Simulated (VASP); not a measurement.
# PtPb (P6_3/mmc) in VASP: single point with PBEsol

Aim: the single point of PtPb with PBEsol.

All numbers are computed with VASP 6.6.1; they aren't measurements. Logs are shortened: lines on timing, memory, paths and dates and some standing lists are left out, and cuts for length are marked.

## 1. The cell of the first run

It takes space group P6_3/mmc (No. 194, hexagonal). The conventional cell has a = 4.273 Å, b = 4.273 Å, c = 5.437 Å, α = 90.00°, β = 90.00°, γ = 120.00°. Pt (site symmetry -3m) has 2 Pt at 2.72 Å and 6 Pb at 2.82 Å within 3.6 Å. Pb (site symmetry -6m2) has 6 Pt at 2.82 Å and 6 Pb at 3.67 Å within 3.7 Å.

## 2. Single point, PBEsol

Input file INCAR:

```
SYSTEM = PtPb
PREC = Accurate
ENCUT = 500
EDIFF = 1E-6
ISMEAR = 1
SIGMA = 0.0189
LREAL = .False.
LASPH = .True.
NELM = 120
ALGO = Normal
ISIF = 2
LWAVE = .False.
LCHARG = .True.
GGA = PS
LELF = .True.
LVHAR = .True.
NBANDS = 32
GGA_COMPAT = .False.
```

Input file KPOINTS:

```
Automatic mesh
0
Gamma
  7 7 5
  0 0 0
```

Input file POSCAR:

```
PtPb
1.0
    4.2730610000      0.0000000000      0.0000000000
   -2.1365300000      3.7005800000      0.0000000000
    0.0000000000      0.0000000000      5.4366410000
Pt Pb
2 2
Direct
    0.0000000000      0.0000000000      0.0000000000
    0.0000000000      0.0000000000      0.5000000000
    0.3333300000      0.6666700000      0.2500000000
    0.6666600000      0.3333300000      0.7500000000
```

Potentials or basis: VASP PAW PBE potentials, release 64 (Pt, Pb_d).

Launch:

```
$ cat potpaw_PBE.64/Pt/POTCAR potpaw_PBE.64/Pb_d/POTCAR > POTCAR
$ mpirun -np 1 vasp_std > vasp.out
```

OUTCAR:

```text
SYSTEM = PtPb
   PREC = Accurate
   ENCUT = 500
   EDIFF = 1E-6
   ISMEAR = 1
   LREAL = .False.
   LASPH = .True.
   NELM = 120
   ISIF = 2
   GGA = PS

 ion  position               nearest neighbor table
   1  0.000  0.000  0.000-   2 2.72   2 2.72   3 2.82   4 2.82   4 2.82   3 2.82   3 2.82   4 2.82

   2  0.000  0.000  0.500-   1 2.72   1 2.72   3 2.82   4 2.82   4 2.82   3 2.82   3 2.82   4 2.82

   3  0.333  0.667  0.250-   1 2.82   2 2.82   1 2.82   2 2.82   1 2.82   2 2.82   4 3.67   4 3.67
                             4 3.67   4 3.67   4 3.67   4 3.67
   4  0.667  0.333  0.750-   1 2.82   2 2.82   1 2.82   2 2.82   1 2.82   2 2.82   3 3.67   3 3.67
                             3 3.67   3 3.67   3 3.67   3 3.67

  LATTYP: Found a hexagonal cell.
 ALAT       =     4.2730610000
 C/A-ratio  =     1.2723059652

  Lattice vectors:

 A1 = (   4.2730610000,   0.0000000000,   0.0000000000)
 A2 = (  -2.1365300000,   3.7005800000,   0.0000000000)
 A3 = (   0.0000000000,   0.0000000000,   5.4366410000)

Analysis of symmetry for initial positions (statically):
=====================================================================
 Subroutine PRICEL returns:
 Original cell was already a primitive cell.

 Routine SETGRP: Setting up the symmetry group for a
 hexagonal supercell.

 Subroutine GETGRP returns: Found  4 space group operations
 (whereof  2 operations were pure point group operations)
 out of a pool of 24 trial point group operations.

The static configuration has the point symmetry C_2 .
 The point group associated with its full space group is C_2v.

Analysis of symmetry for dynamics (positions and initial velocities):
=====================================================================
 Subroutine PRICEL returns:
 Original cell was already a primitive cell.

 Routine SETGRP: Setting up the symmetry group for a
 hexagonal supercell.

 Subroutine GETGRP returns: Found  4 space group operations
 (whereof  2 operations were pure point group operations)
 out of a pool of 24 trial point group operations.

The dynamic configuration has the point symmetry C_2 .
 The point group associated with its full space group is C_2v.

 Subroutine INISYM returns: Found  4 space group operations
 (whereof  2 operations are pure point group operations),
 and found     1 'primitive' translations

----------------------------------------------------------------------------------------

                                     Primitive cell

  volume of cell :      85.9685

  direct lattice vectors                    reciprocal lattice vectors
     4.273061000  0.000000000  0.000000000     0.234024274  0.135113923  0.000000000
    -2.136530000  3.700580000  0.000000000     0.000000000  0.270227910  0.000000000
     0.000000000  0.000000000  5.436641000     0.000000000  0.000000000  0.183937104

  length of vectors
     4.273061000  4.273061289  5.436641000     0.270227928  0.270227910  0.183937104

  position of ions in fractional coordinates (direct lattice)
     0.000000000  0.000000000  0.000000000
     0.000000000  0.000000000  0.500000000
     0.333330000  0.666670000  0.250000000
     0.666660000  0.333330000  0.750000000

  ion indices of the primitive-cell ions
   primitive index   ion index
                 1           1
                 2           2
                 3           3
                 4           4

----------------------------------------------------------------------------------------

 KPOINTS: Automatic mesh

Automatic generation of k-mesh.
 Grid dimensions read from file:
 generate k-points for:    7    7    5

 Generating k-lattice:

  Cartesian coordinates                     Fractional coordinates (reciprocal lattice)
     0.033432039  0.019301989  0.000000000     0.142857143  0.000000000  0.000000000
     0.000000000  0.038603987  0.000000000     0.000000000  0.142857143  0.000000000
     0.000000000  0.000000000  0.036787421     0.000000000  0.000000000  0.200000000

  Length of vectors
     0.038603990  0.038603987  0.036787421

  Shift w.r.t. Gamma in fractional coordinates (k-lattice)
     0.000000000  0.000000000  0.000000000

 Subroutine IBZKPT returns following result:
 ===========================================

 Found     48 irreducible k-points:

 Following reciprocal coordinates:
            Coordinates               Weight
  0.000000  0.000000  0.000000      1.000000
  0.142857  0.000000  0.000000      4.000000
  0.000000  0.142857  0.000000      2.000000
  0.285714 -0.000000  0.000000      4.000000
  0.000000  0.285714  0.000000      2.000000
  0.428571 -0.000000  0.000000      4.000000
[... 16 lines left out ...]
  0.000000  0.428571  0.200000      4.000000
  0.142857  0.142857  0.200000      8.000000
 [... further k-points ...]
   k-points           NKPTS =     48   k-points in BZ     NKDIM =     48   number of bands    NBANDS=     32
   number of dos      NEDOS =    301   number of ions     NIONS =      4
   total plane-waves  NPLWV =  40960
   dimension x,y,z NGX =    32 NGY =   32 NGZ =   40
   dimension x,y,z NGXF=    64 NGYF=   64 NGZF=   80
   ions per type =               2   2
   NGX,Y,Z   is equivalent  to a cutoff of  12.45, 12.45, 12.23 a.u.
   NGXF,Y,Z  is equivalent  to a cutoff of  24.90, 24.90, 24.46 a.u.
 SYSTEM =  PtPb
   PREC   = accura    normal or accurate (medium, high low for compatibility)
   ISTART =      0    job   : 0-new  1-cont  2-samecut
   ICHARG =      2    charge: 1-file 2-atom 10-const
   ISPIN  =      1    spin polarized calculation?
   LNONCOLLINEAR =      F non collinear calculations
   LSORBIT =      F    spin-orbit coupling
   LASPH  =      T    aspherical Exc in radial PAW
   ENCUT  =  500.0 eV  36.75 Ry    6.06 a.u.   7.79  7.79  9.91*2*pi/ulx,y,z
   NELM   =    120;   NELMIN=  2; NELMDL= -5     # of ELM steps
   EDIFF  = 0.1E-05   stopping-criterion for ELM
   LREAL  =      F    real-space projection
   EDIFFG = 0.1E-04   stopping-criterion for IOM
   NSW    =      0    number of steps for IOM
   IBRION =     -1    ionic relax: 0-MD 1-quasi-New 2-CG
   NFREE  =      0    steps in history (QN), initial steepest desc. (CG)
   ISIF   =      2    stress and relaxation
   ISYM   =      2    0-nonsym 1-usesym 2-fastsym
   POTIM  = 0.5000    time-step for ionic-motion
   TEBEG  =    0.0;   TEEND  =   0.0 temperature during run
   PSTRESS=    0.0 pullay stress
   NELECT =      48.0000    total number of electrons
   NUPDOWN=      -1.0000    fix difference up-down
   EMIN   =  10.00;   EMAX   =-10.00  energy-range for DOS
   EFERMI =   0.00;   METHOD = LEGACY
   ISMEAR =     1;   SIGMA  =   0.02  broadening in eV -4-tet -1-fermi 0-gaus
   EFERMI_NEDOS =   21; number of points for ismear=-14 and -15
   IALGO  =     38    algorithm
   IMIX   =      4    mixing-type and parameters
     AMIX     =   0.40;   BMIX     =  1.00
     AMIX_MAG =   1.60;   BMIX_MAG =  1.00
  volume/ion in A,a.u.               =      21.49       145.04
  Fermi-wavevector in a.u.,A,eV,Ry     =   1.348058  2.547461 24.725345  1.817262
  Thomas-Fermi vector in A             =   2.475758
   LORBIT       =      0    0 simple, 1 ext, 2 COOP (PROOUT), +10 PAW based schemes
   GGA     = PS    functional components
   LHFCALC =     F    Hartree Fock is set to
   AEXX    =    0.0000 exact exchange contribution
   IVDW    =     0    specifies the selected vdW correction
   LEPSILON=     F    determine dielectric tensor
   LRPA    =     F    only Hartree local field effects (RPA)
 non-spin polarized calculation
 Methfessel and Paxton  Order N= 1 SIGMA  =   0.02
  energy-cutoff  :      500.00
  volume of cell :       85.97
 maximum number of plane-waves:      2198
   NGX = 15   NGY = 15   NGZ = 19

 number of electron      47.9999995 magnetization

 Free energy of the ion-electron system (eV)
  ---------------------------------------------------
  ext. energy  EPLUGINS =         0.00000000
  ---------------------------------------------------
  free energy    TOTEN  =       -22.69082347 eV

  energy without entropy =      -22.68993989  energy(sigma->0) =      -22.69052894

 E-fermi :   8.8514     XC(G=0): -11.6737

 val. band max:        8.8477861182   @ k =  -0.2857   0.1429   0.0000
 cond. band min:       8.8524648755   @ k =  -0.4286   0.2857   0.2000
 fundamental gap:      0.0046787573
 Fermi energy:         8.8514047416

 k-point     1 :       0.0000    0.0000    0.0000
  band No.  band energies     occupation
      1      -8.0673      2.00000
      2      -8.0673      2.00000
      3      -7.9743      2.00000
      4      -7.9535      2.00000
      5      -7.9535      2.00000
      6      -7.9192      2.00000
[... 24 lines left out ...]
     31      15.8862      0.00000
     32      15.8863      0.00000

 k-point     2 :       0.1429    0.0000    0.0000
  band No.  band energies     occupation
      1      -8.0638      2.00000
      2      -8.0523      2.00000
      3      -7.9891      2.00000
      4      -7.9474      2.00000
      5      -7.9411      2.00000
      6      -7.9233      2.00000
[... 24 lines left out ...]
     31      15.8532      0.00000
     32      16.3568      0.00000

 k-point     3 :       0.0000    0.1429    0.0000
  band No.  band energies     occupation
      1      -8.0638      2.00000
      2      -8.0523      2.00000
      3      -7.9891      2.00000
      4      -7.9474      2.00000
      5      -7.9411      2.00000
      6      -7.9233      2.00000
[... 24 lines left out ...]
     31      15.8533      0.00000
     32      16.3567      0.00000

 k-point     4 :       0.2857   -0.0000    0.0000
  band No.  band energies     occupation
      1      -8.0555      2.00000
      2      -8.0375      2.00000
      3      -8.0113      2.00000
      4      -7.9553      2.00000
      5      -7.9130      2.00000
      6      -7.9086      2.00000
[... 24 lines left out ...]
     31      15.3627      0.00000
     32      16.2822      0.00000

 k-point     5 :       0.0000    0.2857    0.0000
  band No.  band energies     occupation
      1      -8.0555      2.00000
      2      -8.0375      2.00000
      3      -8.0113      2.00000
      4      -7.9553      2.00000
      5      -7.9130      2.00000
      6      -7.9086      2.00000
[... 584 lines left out ...]
     31      16.7350      0.00000
     32      17.4622      0.00000

 k-point    22 :       0.4286   -0.0000    0.2000
  band No.  band energies     occupation
      1      -8.0565      2.00000
      2      -8.0373      2.00000
      3      -8.0180      2.00000
      4      -7.9486      2.00000
      5      -7.9133      2.00000
      6      -7.9072      2.00000
[... 24 lines left out ...]
     31      17.4910      0.00000
     32      17.8634      0.00000

 k-point    23 :       0.0000    0.4286    0.2000
  band No.  band energies     occupation
      1      -8.0565      2.00000
      2      -8.0373      2.00000
      3      -8.0180      2.00000
      4      -7.9486      2.00000
      5      -7.9133      2.00000
      6      -7.9072      2.00000
[... 24 lines left out ...]
     31      17.4911      0.00000
     32      17.8634      0.00000

 k-point    24 :       0.1429    0.1429    0.2000
  band No.  band energies     occupation
      1      -8.0531      2.00000
      2      -8.0305      2.00000
      3      -7.9972      2.00000
      4      -7.9602      2.00000
      5      -7.9328      2.00000
      6      -7.9183      2.00000
[... 24 lines left out ...]
     31      15.8816      0.00000
     32      16.3779      0.00000

 [... further k-points ...]

------------------------ aborting loop because EDIFF is reached ----------------------------------------

  FORCE on cell =-STRESS in cart. coord.  units (eV):
  Direction    XX          YY          ZZ          XY          YZ          ZX
  --------------------------------------------------------------------------------------
  -------------------------------------------------------------------------------------
  Total        1.2703644      1.2698046      1.1369520      0.0000002      0.0000000      0.0000000
  in kB       23.6755112     23.6650777     21.1891319      0.0000032      0.0000000      0.0000000
  external PRESSURE =      22.8432403 kB  Pullay stress =       0.0000000 kB

 VOLUME and BASIS-vectors are now :
 -----------------------------------------------------------------------------
  energy-cutoff  :      500.00
  volume of cell :       85.97
      direct lattice vectors                 reciprocal lattice vectors
     4.273061000  0.000000000  0.000000000     0.234024274  0.135113923  0.000000000
    -2.136530000  3.700580000  0.000000000     0.000000000  0.270227910  0.000000000
     0.000000000  0.000000000  5.436641000     0.000000000  0.000000000  0.183937104

 POSITION                                       TOTAL-FORCE (eV/Angst)
 -----------------------------------------------------------------------------------
      0.00000      0.00000      0.00000        -0.000141      0.000000      0.000000
      0.00000      0.00000      2.71832        -0.000141      0.000000      0.000000
     -0.00002      2.46707      1.35916         0.000141     -0.000042     -0.000000
      2.13651      1.23351      4.07748         0.000141      0.000042      0.000000
 -----------------------------------------------------------------------------------
    total drift:                               -0.000001      0.000000      0.000000

  FREE ENERGIE OF THE ION-ELECTRON SYSTEM (eV)
  ---------------------------------------------------
  free  energy   TOTEN  =       -22.6908234685 eV

  energy  without entropy=      -22.6899398939  energy(sigma->0) =      -22.69052894
```

It took 89 s on 1 thread of Intel Xeon (Emerald Rapids), shared host; peak memory 0.26 GiB.

What came out:

```yaml
Free_energy: -22.6908 eV
Pressure: 2.3 GPa
Band_gap_on_the_k_mesh: zero (bands 24 and 25 overlap by 3.45 eV)
```

Levels at points of the mesh, in eV from the Fermi level:
| k point | band 22 | band 23 | band 24 | band 25 | band 26 | band 27 |
| --- | --- | --- | --- | --- | --- | --- |
| (0.00, 0.00, 0.00) | -1.55 | 1.53 | 1.94 | 1.94 | 3.47 | 3.90 |

Caveat: the PAW data sets were made with another functional, which shifts forces and pressure a little; spin-orbit coupling is left out, which moves the levels of the heavy elements.
